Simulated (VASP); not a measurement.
All values below come from MS2 meta-GGA, VASP's PBE PAW potentials (set 64) (plane waves; VASP).

Input for VASP

**POSCAR**
```
NbC
2.1872870
  0.0000000000   0.9999999458   0.9999999458
  0.9999999458   0.0000000000   0.9999999458
  0.9999999458   0.9999999458   0.0000000000
Nb C
1 1
Cartesian
  0.0000000000   0.0000000000   0.0000000000
  0.9999999458   0.9999999458   0.9999999458
```

### KPOINTS
```
Automatic
0
Gamma
  14 14 14
0 0 0
```

**INCAR**
```
SYSTEM = NbC
PREC = Accurate
ENCUT = 520
EDIFF = 1E-7
NELM = 100
ALGO = Normal
LREAL = .FALSE.
LASPH = .TRUE.
ISMEAR = 1
SIGMA = 0.1
METAGGA = MS2
LMIXTAU = .TRUE.
LMAXMIX = 4
LWAVE = .FALSE.
LCHARG = .FALSE.
ISIF = 2
```

POTCAR, in this order: Nb_sv C (PBE.64 set). Program: vasp_std.

What VASP printed:

### OSZICAR
```
       N       E                     dE             d eps       ncg     rms          rms(c)
DAV:   1     0.114408512133E+03    0.11441E+03   -0.87614E+03  2504   0.136E+03
DAV:   2    -0.446127670908E+02   -0.15902E+03   -0.15115E+03  2928   0.484E+02
DAV:   3    -0.561588752703E+02   -0.11546E+02   -0.11001E+02  4376   0.953E+01
DAV:   4    -0.568825508536E+02   -0.72368E+00   -0.71024E+00  3580   0.195E+01
DAV:   5    -0.569229408900E+02   -0.40390E-01   -0.37177E-01  3836   0.400E+00    0.303E+01
DAV:   6    -0.186748386923E+02    0.38248E+02   -0.70184E+01  3304   0.777E+01    0.615E+00
DAV:   7    -0.239910679308E+02   -0.53162E+01   -0.19808E+01  3588   0.398E+01    0.853E+00
DAV:   8    -0.188499908921E+02    0.51411E+01   -0.10664E+01  4492   0.302E+01    0.144E+00
DAV:   9    -0.205980699134E+02   -0.17481E+01   -0.87255E-01  2880   0.131E+01    0.169E+00
DAV:  10    -0.221420083433E+02   -0.15439E+01   -0.70689E+00  3512   0.194E+01    0.360E+00
DAV:  11    -0.218966172485E+02    0.24539E+00   -0.39099E-01  3832   0.779E+00    0.135E+00
DAV:  12    -0.218906544619E+02    0.59628E-02   -0.50492E-02  4460   0.187E+00    0.803E-01
DAV:  13    -0.218948823031E+02   -0.42278E-02   -0.68539E-03  3252   0.909E-01    0.583E-01
DAV:  14    -0.218895477214E+02    0.53346E-02   -0.14729E-02  3712   0.155E+00    0.244E-01
DAV:  15    -0.218895516428E+02   -0.39214E-05   -0.11805E-03  3076   0.322E-01    0.239E-01
DAV:  16    -0.218896079136E+02   -0.56271E-04   -0.19840E-04  4708   0.938E-02    0.208E-01
DAV:  17    -0.218908310547E+02   -0.12231E-02   -0.35194E-04  2796   0.272E-01    0.148E-01
DAV:  18    -0.218926391500E+02   -0.18081E-02   -0.11617E-03  2576   0.442E-01    0.310E-01
DAV:  19    -0.218928927391E+02   -0.25359E-03   -0.10524E-04  3132   0.152E-01    0.354E-01
DAV:  20    -0.218926365324E+02    0.25621E-03   -0.72337E-05  3508   0.914E-02    0.278E-01
DAV:  21    -0.218923939690E+02    0.24256E-03   -0.20785E-04  3944   0.117E-01    0.196E-01
DAV:  22    -0.218922358046E+02    0.15816E-03   -0.12622E-04  4488   0.115E-01    0.116E-01
DAV:  23    -0.218921964127E+02    0.39392E-04   -0.24226E-05  4172   0.458E-02    0.820E-02
DAV:  24    -0.218921659454E+02    0.30467E-04   -0.25150E-05  3640   0.475E-02    0.466E-02
DAV:  25    -0.218921577142E+02    0.82312E-05   -0.12140E-05  4468   0.308E-02    0.237E-02
DAV:  26    -0.218921550378E+02    0.26764E-05   -0.39264E-06  3764   0.182E-02    0.951E-03
DAV:  27    -0.218921558253E+02   -0.78743E-06   -0.11300E-06  4312   0.891E-03    0.309E-03
DAV:  28    -0.218921556373E+02    0.18793E-06   -0.10292E-07  1736   0.368E-03    0.755E-04
DAV:  29    -0.218921560125E+02   -0.37513E-06   -0.52228E-08  1428   0.263E-03    0.184E-04
DAV:  30    -0.218921560237E+02   -0.11206E-07   -0.25517E-08  1352   0.184E-03
   1 F= -.21892156E+02 E0= -.21891821E+02  d E =-.100382E-02
```

**OUTCAR**
```
------------------------ aborting loop because EDIFF is reached ----------------------------------------
  FORCE on cell =-STRESS in cart. coord.  units (eV):
  Direction    XX          YY          ZZ          XY          YZ          ZX
  --------------------------------------------------------------------------------------
  Total        2.9047317      2.9047317      2.9047317      0.0000000      0.0000000      0.0000000
  in kB      222.3665064    222.3665064    222.3665064      0.0000000      0.0000000      0.0000000
  external PRESSURE =     222.3665064 kB  Pullay stress =       0.0000000 kB
  volume of cell :       20.93
      direct lattice vectors                 reciprocal lattice vectors
     0.000000000  2.187286881  2.187286881    -0.228593699  0.228593699  0.228593699
     2.187286881  0.000000000  2.187286881     0.228593699 -0.228593699  0.228593699
     2.187286881  2.187286881  0.000000000     0.228593699  0.228593699 -0.228593699
 POSITION                                       TOTAL-FORCE (eV/Angst)
 -----------------------------------------------------------------------------------
      0.00000      0.00000      0.00000        -0.000000     -0.000000      0.000000
      2.18729      2.18729      2.18729         0.000000      0.000000     -0.000000
 -----------------------------------------------------------------------------------
    total drift:                                0.000000     -0.000000     -0.000000
  FREE ENERGIE OF THE ION-ELECTRON SYSTEM (eV)
  ---------------------------------------------------
  free  energy   TOTEN  =       -21.8921560237 eV

  energy  without entropy=      -21.8911522077  energy(sigma->0) =      -21.89182142
```
(Selected blocks of OUTCAR.)

The compound is NbC in the rock salt structure. This cell is one point of a volume scan, at 0.94 of the reference volume. The electron count is odd and the run is not spin-polarised, which forces a metal.
